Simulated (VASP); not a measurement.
These are PBE GGA, VASP's PBE PAW potentials (set 64) (plane waves; VASP 6.6.1) values and carry that method's errors.

A VASP calculation is set up with these files.

### INCAR
```
SYSTEM = Rh(211) slab
PREC = Normal
ENCUT = 400
EDIFF = 1E-6
NELM = 100
ALGO = Normal
LREAL = .FALSE.
LASPH = .TRUE.
ISMEAR = 1
SIGMA = 0.1
GGA = PE
LMAXMIX = 4
LWAVE = .FALSE.
LCHARG = .FALSE.
NELMIN = 4
LDIPOL = .TRUE.
IDIPOL = 3
DIPOL = 0.5 0.5 0.5
LVHAR = .TRUE.
LORBIT = 11
```

**POSCAR**
```
Rh(211) slab
6.6333450
  0.9999999973   0.0000000000   0.0000000000
  0.0000000000   0.4082483288   0.0000000000
  0.0000000000   0.0000000000   3.6932278082
Rh
12
Cart
  0.1706025902   0.3061862466   1.2191115498
  0.4982618588   0.1020620822   1.3267727247
  0.8303222717   0.3061862466   1.4249048093
  0.1647154908   0.1020620822   1.5574250729
  0.5023096683   0.3061862466   1.6741910253
  0.8349525776   0.1020620822   1.7864484284
  0.1650474198   0.3061862466   1.9067793798
  0.4976903291   0.1020620822   2.0190367829
  0.8352845066   0.3061862466   2.1358027353
  0.1696777256   0.1020620822   2.2683229989
  0.5017381386   0.3061862466   2.3664550835
  0.8293974071   0.1020620822   2.4741162584
```

KPOINTS:
```
kpoints
0
gamma
 4 10 1
0 0 0
```

POTCAR, in this order: Rh_pv (PBE.64 set). Program: vasp_std. Read from the step before: WAVECAR.

Output

**OUTCAR**
```
 ion  position               nearest neighbor table
   1  0.171  0.750  0.330-   4 2.62   4 2.62   3 2.64   2 2.66   2 2.66
   2  0.498  0.250  0.359-   1 2.66   1 2.66   3 2.67   3 2.67   5 2.67   5 2.67   4 2.69
   3  0.830  0.750  0.386-   1 2.64   2 2.67   2 2.67   5 2.73   4 2.74   4 2.74   6 2.75   6 2.75
  LATTYP: Found a simple orthorhombic cell.
 ALAT       =     2.7080520107
 B/A-ratio  =     2.4494895062
 C/A-ratio  =     9.0465227841
 Subroutine PRICEL returns:
 Original cell was already a primitive cell.
 Subroutine GETGRP returns: Found  4 space group operations
The static configuration has the point symmetry S_2 .
 The point group associated with its full space group is C_2h.
The dynamic configuration has the point symmetry S_2 .
 Subroutine INISYM returns: Found  4 space group operations
 Subroutine IBZKPT returns following result:
 Found     18 irreducible k-points:

 Following reciprocal coordinates:
            Coordinates               Weight
  0.000000  0.000000  0.000000      1.000000
  0.250000  0.000000  0.000000      2.000000
  0.500000  0.000000  0.000000      1.000000
  0.000000  0.100000  0.000000      2.000000
  0.250000  0.100000  0.000000      4.000000
...
```

### OSZICAR
```
       N       E                     dE             d eps       ncg     rms          rms(c)
DAV:   1    -0.818983395358E+02   -0.81898E+02   -0.27708E-03  4384   0.338E-01    0.368E-01
DAV:   2    -0.819422478055E+02   -0.43908E-01   -0.11892E-01  4364   0.215E+00    0.226E+00
DAV:   3    -0.818976726956E+02    0.44575E-01   -0.89726E-02  4384   0.167E+00    0.347E-01
DAV:   4    -0.818968776916E+02    0.79500E-03   -0.40137E-03  4060   0.363E-01    0.444E-02
DAV:   5    -0.818969257295E+02   -0.48038E-04   -0.22904E-04  4052   0.102E-01    0.480E-02
DAV:   6    -0.818969064633E+02    0.19266E-04   -0.52402E-05  4028   0.621E-02    0.102E-02
DAV:   7    -0.818969069499E+02   -0.48661E-06   -0.56516E-06  3476   0.155E-02
   1 F= -.81896907E+02 E0= -.81896451E+02  d E =-.136721E-02
```

File OUTCAR:
```
------------------------ aborting loop because EDIFF is reached ----------------------------------------
  FORCE on cell =-STRESS in cart. coord.  units (eV):
  Direction    XX          YY          ZZ          XY          YZ          ZX
  --------------------------------------------------------------------------------------
  Total       -6.4532952     -7.4768659     -1.6570605      0.0000000      0.0000000     -0.2911141
  in kB      -23.4943724    -27.2208639     -6.0328244      0.0000000      0.0000000     -1.0598527
  external PRESSURE =     -18.9160203 kB  Pullay stress =       0.0000000 kB
  volume of cell :      440.08
      direct lattice vectors                 reciprocal lattice vectors
     6.633344982  0.000000000  0.000000000     0.150753504  0.000000000  0.000000000
     0.000000000  2.708052011  0.000000000     0.000000000  0.369269126  0.000000000
     0.000000000  0.000000000 24.498454215     0.000000000  0.000000000  0.040818902
 POSITION                                       TOTAL-FORCE (eV/Angst)
 -----------------------------------------------------------------------------------
      1.13167      2.03104      8.08679         0.010725     -0.000000      0.021249
      3.30514      0.67701      8.80094         0.017553      0.000000      0.000995
      5.50781      2.03104      9.45189        -0.002163      0.000000     -0.011061
      1.09261      0.67701     10.33094         0.010915      0.000000      0.025178
      3.33199      2.03104     11.10549         0.019898      0.000000      0.002573
      5.53853      0.67701     11.85013        -0.000273      0.000000      0.007379
      1.09482      2.03104     12.64833         0.000273     -0.000000     -0.007379
      3.30135      0.67701     13.39297        -0.019898      0.000000     -0.002573
      5.54073      2.03104     14.16752        -0.010915     -0.000000     -0.025178
      1.12553      0.67701     15.04657         0.002163     -0.000000      0.011061
      3.32820      2.03104     15.69751        -0.017553      0.000000     -0.000995
      5.50168      0.67701     16.41167        -0.010725      0.000000     -0.021249
 -----------------------------------------------------------------------------------
    total drift:                                0.000000     -0.000000      0.000000
  FREE ENERGIE OF THE ION-ELECTRON SYSTEM (eV)
  ---------------------------------------------------
  free  energy   TOTEN  =       -81.8969069499 eV

  energy  without entropy=      -81.8955397408  energy(sigma->0) =      -81.89645121

 total charge

# of ion       s       p       d       tot
------------------------------------------
    1        0.384   6.163   7.143  13.690
    2        0.399   6.224   7.075  13.699
    3        0.394   6.234   7.063  13.690
    4        0.408   6.297   7.055  13.759
    5        0.406   6.292   7.061  13.759
    6        0.404   6.291   7.054  13.749
    7        0.404   6.291   7.054  13.749
    8        0.406   6.292   7.061  13.759
    9        0.408   6.297   7.055  13.759
   10        0.394   6.234   7.063  13.690
   11        0.399   6.224   7.075  13.699
   12        0.384   6.163   7.143  13.690
--------------------------------------------------
tot          4.790  75.002  84.902 164.694
```
(Selected blocks of OUTCAR.)

The cell is a thin slab with vacuum, built from Rh (fcc): (211) face.
